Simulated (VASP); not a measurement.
# HfCd (P-6m2) in VASP: single point with PBE

Aim: the single point of HfCd with PBE.

Everything below comes from runs of VASP 6.6.1. Logs are shortened: lines on timing, memory, paths and dates and some standing lists are left out, and cuts for length are marked.

## (1) Starting point

Symmetry: P-6m2, No. 187, hexagonal system. The conventional cell has a = 3.147 Å, b = 3.147 Å, c = 5.138 Å, α = 90.00°, β = 90.00°, γ = 120.00°. Around Cd (site symmetry -6m2) lie 6 Cd at 3.15 Å and 6 Hf at 3.15 Å. Around Hf (site symmetry -6m2) lie 6 Hf at 3.15 Å and 6 Cd at 3.15 Å.

The cell was built by a generator and needn't be a form met in nature.

## (2) Single point, PBE

File INCAR:

```
SYSTEM = HfCd
PREC = Accurate
ENCUT = 520
EDIFF = 1E-6
ISMEAR = 0
SIGMA = 0.1
LREAL = .FALSE.
LASPH = .TRUE.
NELM = 60
ALGO = Normal
ISIF = 2
LWAVE = .FALSE.
LCHARG = .TRUE.
GGA = PE
LELF = .TRUE.
LVHAR = .TRUE.
NBANDS = 18
```

File KPOINTS:

```
Automatic mesh
0
G
  6 6 4
  0 0 0
```

File POSCAR:

```
HfCd
1.0
    3.1465800000      0.0000000000      0.0000000000
   -1.5732900000      2.7250200000      0.0000000000
    0.0000000000      0.0000000000      5.1383600000
Cd Hf
1 1
Direct
    0.3333333300      0.6666666700      0.2500000000
    0.6666666700      0.3333333300      0.7500000000
```

Potentials or basis: VASP PAW PBE potentials, release 64 (Cd, Hf_pv).

Started as:

```bash
> cat potpaw_PBE.64/Cd/POTCAR potpaw_PBE.64/Hf_pv/POTCAR > POTCAR
> mpirun -np 1 vasp_std > vasp.out
```

OUTCAR:

```text
SYSTEM = HfCd
   PREC = Accurate
   ENCUT = 520
   EDIFF = 1E-6
   ISMEAR = 0
   LREAL = .FALSE.
   LASPH = .TRUE.
   NELM = 60
   ISIF = 2
   GGA = PE

 ion  position               nearest neighbor table
   1  0.333  0.667  0.250-   2 3.15   2 3.15   2 3.15   2 3.15   2 3.15   2 3.15
   2  0.667  0.333  0.750-   1 3.15   1 3.15   1 3.15   1 3.15   1 3.15   1 3.15

  LATTYP: Found a hexagonal cell.
 ALAT       =     3.1465800000
 C/A-ratio  =     1.6329983665

  Lattice vectors:

 A1 = (   3.1465800000,   0.0000000000,   0.0000000000)
 A2 = (  -1.5732900000,   2.7250200000,   0.0000000000)
 A3 = (   0.0000000000,   0.0000000000,   5.1383600000)

Analysis of symmetry for initial positions (statically):
=====================================================================
 Subroutine PRICEL returns:
 Original cell was already a primitive cell.

 Routine SETGRP: Setting up the symmetry group for a
 hexagonal supercell.

 Subroutine GETGRP returns: Found 12 space group operations
 (whereof  6 operations were pure point group operations)
 out of a pool of 24 trial point group operations.

The static configuration has the point symmetry C_3v.
 The point group associated with its full space group is D_3h.

Analysis of symmetry for dynamics (positions and initial velocities):
=====================================================================
 Subroutine PRICEL returns:
 Original cell was already a primitive cell.

 Routine SETGRP: Setting up the symmetry group for a
 hexagonal supercell.

 Subroutine GETGRP returns: Found 12 space group operations
 (whereof  6 operations were pure point group operations)
 out of a pool of 24 trial point group operations.

The dynamic configuration has the point symmetry C_3v.
 The point group associated with its full space group is D_3h.

 Subroutine INISYM returns: Found 12 space group operations
 (whereof  6 operations are pure point group operations),
 and found     1 'primitive' translations

----------------------------------------------------------------------------------------

                                     Primitive cell

  volume of cell :      44.0588

  direct lattice vectors                    reciprocal lattice vectors
     3.146580000  0.000000000  0.000000000     0.317805363  0.183484892  0.000000000
    -1.573290000  2.725020000  0.000000000     0.000000000  0.366969784  0.000000000
     0.000000000  0.000000000  5.138360000     0.000000000  0.000000000  0.194614624

  length of vectors
     3.146580000  3.146581546  5.138360000     0.366969964  0.366969784  0.194614624

  position of ions in fractional coordinates (direct lattice)
     0.333333330  0.666666670  0.250000000
     0.666666670  0.333333330  0.750000000

  ion indices of the primitive-cell ions
   primitive index   ion index
                 1           1
                 2           2

----------------------------------------------------------------------------------------

 KPOINTS: Automatic mesh

Automatic generation of k-mesh.
 Grid dimensions read from file:
 generate k-points for:    6    6    4

 Generating k-lattice:

  Cartesian coordinates                     Fractional coordinates (reciprocal lattice)
     0.052967561  0.030580815  0.000000000     0.166666667  0.000000000  0.000000000
     0.000000000  0.061161631  0.000000000     0.000000000  0.166666667  0.000000000
     0.000000000  0.000000000  0.048653656     0.000000000  0.000000000  0.250000000

  Length of vectors
     0.061161661  0.061161631  0.048653656

  Shift w.r.t. Gamma in fractional coordinates (k-lattice)
     0.000000000  0.000000000  0.000000000

 Subroutine IBZKPT returns following result:
 ===========================================

 Found     21 irreducible k-points:

 Following reciprocal coordinates:
            Coordinates               Weight
  0.000000  0.000000  0.000000      1.000000
  0.166667  0.000000  0.000000      6.000000
  0.333333  0.000000  0.000000      6.000000
  0.500000  0.000000  0.000000      3.000000
  0.166667  0.166667  0.000000      6.000000
  0.333333  0.166667  0.000000     12.000000
[... 13 lines left out ...]
  0.333333  0.166667  0.500000     12.000000
  0.333333  0.333333  0.500000      2.000000
   k-points           NKPTS =     21   k-points in BZ     NKDIM =     21   number of bands    NBANDS=     18
   number of dos      NEDOS =    301   number of ions     NIONS =      2
   total plane-waves  NPLWV =  23040
   dimension x,y,z NGX =    24 NGY =   24 NGZ =   40
   dimension x,y,z NGXF=    48 NGYF=   48 NGZF=   80
   ions per type =               1   1
   NGX,Y,Z   is equivalent  to a cutoff of  12.68, 12.68, 12.94 a.u.
   NGXF,Y,Z  is equivalent  to a cutoff of  25.36, 25.36, 25.88 a.u.
 SYSTEM =  HfCd
   PREC   = accura    normal or accurate (medium, high low for compatibility)
   ISTART =      0    job   : 0-new  1-cont  2-samecut
   ICHARG =      2    charge: 1-file 2-atom 10-const
   ISPIN  =      1    spin polarized calculation?
   LNONCOLLINEAR =      F non collinear calculations
   LSORBIT =      F    spin-orbit coupling
   LASPH  =      T    aspherical Exc in radial PAW
   ENCUT  =  520.0 eV  38.22 Ry    6.18 a.u.   5.85  5.85  9.55*2*pi/ulx,y,z
   NELM   =     60;   NELMIN=  2; NELMDL= -5     # of ELM steps
   EDIFF  = 0.1E-05   stopping-criterion for ELM
   LREAL  =      F    real-space projection
   EDIFFG = 0.1E-04   stopping-criterion for IOM
   NSW    =      0    number of steps for IOM
   IBRION =     -1    ionic relax: 0-MD 1-quasi-New 2-CG
   NFREE  =      0    steps in history (QN), initial steepest desc. (CG)
   ISIF   =      2    stress and relaxation
   ISYM   =      2    0-nonsym 1-usesym 2-fastsym
   POTIM  = 0.5000    time-step for ionic-motion
   TEBEG  =    0.0;   TEEND  =   0.0 temperature during run
   PSTRESS=    0.0 pullay stress
   NELECT =      22.0000    total number of electrons
   NUPDOWN=      -1.0000    fix difference up-down
   EMIN   =  10.00;   EMAX   =-10.00  energy-range for DOS
   EFERMI =   0.00;   METHOD = LEGACY
   ISMEAR =     0;   SIGMA  =   0.10  broadening in eV -4-tet -1-fermi 0-gaus
   EFERMI_NEDOS =   21; number of points for ismear=-14 and -15
   IALGO  =     38    algorithm
   IMIX   =      4    mixing-type and parameters
     AMIX     =   0.40;   BMIX     =  1.00
     AMIX_MAG =   1.60;   BMIX_MAG =  1.00
  volume/ion in A,a.u.               =      22.03       148.66
  Fermi-wavevector in a.u.,A,eV,Ry     =   1.298787  2.454352 22.950969  1.686849
  Thomas-Fermi vector in A             =   2.430093
   LORBIT       =      0    0 simple, 1 ext, 2 COOP (PROOUT), +10 PAW based schemes
   GGA     = PE    functional components
   LHFCALC =     F    Hartree Fock is set to
   AEXX    =    0.0000 exact exchange contribution
   IVDW    =     0    specifies the selected vdW correction
   LEPSILON=     F    determine dielectric tensor
   LRPA    =     F    only Hartree local field effects (RPA)
 non-spin polarized calculation
 Gauss-broadening in eV      SIGMA  =   0.10
  energy-cutoff  :      520.00
  volume of cell :       44.06
 maximum number of plane-waves:      1197
 NGX is ok and might be reduce to    24
   NGX = 11   NGY = 11   NGZ = 19

 number of electron      21.9999994 magnetization

 Free energy of the ion-electron system (eV)
  ---------------------------------------------------
  ext. energy  EPLUGINS =         0.00000000
  ---------------------------------------------------
  free energy    TOTEN  =       -10.41092547 eV

  energy without entropy =      -10.39261531  energy(sigma->0) =      -10.40177039

 E-fermi :   3.7421     XC(G=0): -11.1682

 val. band max:        3.7302854040   @ k =   0.3333   0.1667   0.5000
 cond. band min:       3.7513891228   @ k =   0.1667   0.1667   0.5000
 fundamental gap:      0.0211037189
 Fermi energy:         3.7421062157

 k-point     1 :       0.0000    0.0000    0.0000
  band No.  band energies     occupation
      1     -27.0905      2.00000
      2     -26.5463      2.00000
      3     -26.5463      2.00000
      4      -5.2975      2.00000
      5      -4.9884      2.00000
      6      -4.9884      2.00000
[... 10 lines left out ...]
     17      15.4818      0.00000
     18      16.5063      0.00000

 k-point     2 :       0.1667    0.0000    0.0000
  band No.  band energies     occupation
      1     -27.0672      2.00000
      2     -26.7123      2.00000
      3     -26.5845      2.00000
      4      -5.1965      2.00000
      5      -5.0172      2.00000
      6      -4.8138      2.00000
[... 10 lines left out ...]
     17      13.4353      0.00000
     18      15.4347      0.00000

 k-point     3 :       0.3333    0.0000    0.0000
  band No.  band energies     occupation
      1     -27.0309      2.00000
      2     -27.0201      2.00000
      3     -26.6599      2.00000
      4      -5.3747      2.00000
      5      -5.0112      2.00000
      6      -4.7710      2.00000
[... 10 lines left out ...]
     17      10.3137      0.00000
     18      13.0096      0.00000

 k-point     4 :       0.5000    0.0000    0.0000
  band No.  band energies     occupation
      1     -27.1842      2.00000
      2     -26.9964      2.00000
      3     -26.6972      2.00000
      4      -5.4858      2.00000
      5      -5.1504      2.00000
      6      -4.6927      2.00000
[... 312 lines left out ...]
      4      -5.1329      2.00000
      5      -4.9991      2.00000
      6      -4.9679      2.00000
[... 10 lines left out ...]
     17      12.2738      0.00000
     18      13.6177      0.00000

 k-point    20 :       0.3333    0.1667    0.5000
  band No.  band energies     occupation
      1     -27.1038      2.00000
      2     -26.9971      2.00000
      3     -26.7828      2.00000
      4      -5.2334      2.00000
      5      -5.1533      2.00000
      6      -4.7557      2.00000
[... 10 lines left out ...]
     17      11.5696      0.00000
     18      11.7957      0.00000

 k-point    21 :       0.3333    0.3333    0.5000
  band No.  band energies     occupation
      1     -26.9942      2.00000
      2     -26.9933      2.00000
      3     -26.9847      2.00000
      4      -5.0382      2.00000
      5      -4.9549      2.00000
      6      -4.8459      2.00000
[... 10 lines left out ...]
     17      10.0553      0.00000
     18      10.8713      0.00000

------------------------ aborting loop because EDIFF is reached ----------------------------------------

  FORCE on cell =-STRESS in cart. coord.  units (eV):
  Direction    XX          YY          ZZ          XY          YZ          ZX
  --------------------------------------------------------------------------------------
  -------------------------------------------------------------------------------------
  Total       -0.8997840     -0.8997852      0.7801257     -0.0000000     -0.0000000      0.0000000
  in kB      -32.7201918    -32.7202347     28.3688769     -0.0000000     -0.0000000      0.0000000
  external PRESSURE =     -12.3571832 kB  Pullay stress =       0.0000000 kB

 VOLUME and BASIS-vectors are now :
 -----------------------------------------------------------------------------
  energy-cutoff  :      520.00
  volume of cell :       44.06
      direct lattice vectors                 reciprocal lattice vectors
     3.146580000  0.000000000  0.000000000     0.317805363  0.183484892  0.000000000
    -1.573290000  2.725020000  0.000000000     0.000000000  0.366969784  0.000000000
     0.000000000  0.000000000  5.138360000     0.000000000  0.000000000  0.194614624

 POSITION                                       TOTAL-FORCE (eV/Angst)
 -----------------------------------------------------------------------------------
     -0.00000      1.81668      1.28459         0.000000      0.000000      0.000000
      1.57329      0.90834      3.85377        -0.000000     -0.000000     -0.000000
 -----------------------------------------------------------------------------------
    total drift:                                0.000001      0.000008     -0.000000

  FREE ENERGIE OF THE ION-ELECTRON SYSTEM (eV)
  ---------------------------------------------------
  free  energy   TOTEN  =       -10.4109254740 eV

  energy  without entropy=      -10.3926153116  energy(sigma->0) =      -10.40177039
```

Run time: 8.1 s. Hardware: 1 thread of Intel Xeon 6975P-C (Granite Rapids), shared host; peak memory 0.16 GiB.

What came out:

```
Free energy            : -10.4109 eV
Pressure               : -1.2 GPa
Band gap on the k mesh : none (metal or under the smearing width)
```

Stress tensor (GPa, compression positive):
```
-3.27  0.00  0.00
 0.00 -3.27  0.00
 0.00  0.00  2.84
```

Levels at points of the mesh, in eV from the Fermi level:
```tsv
k point	band 9	band 10	band 11	band 12	band 13	band 14
(0.00, 0.00, 0.00)	-8.03	-2.77	-0.97	1.67	1.67	4.24
(0.50, 0.00, 0.00)	-3.24	-1.54	-1.33	-0.70	3.37	5.19
(0.00, 0.00, 0.50)	-6.39	-5.84	-0.45	1.77	1.77	4.16
(0.50, 0.00, 0.50)	-2.71	-2.33	-0.98	0.78	2.03	2.68
```

Caveat: the k mesh is coarse (spacing up to 0.38 Å⁻¹), so the values aren't converged. Spin-orbit coupling is left out, which matters for the levels of Hf.
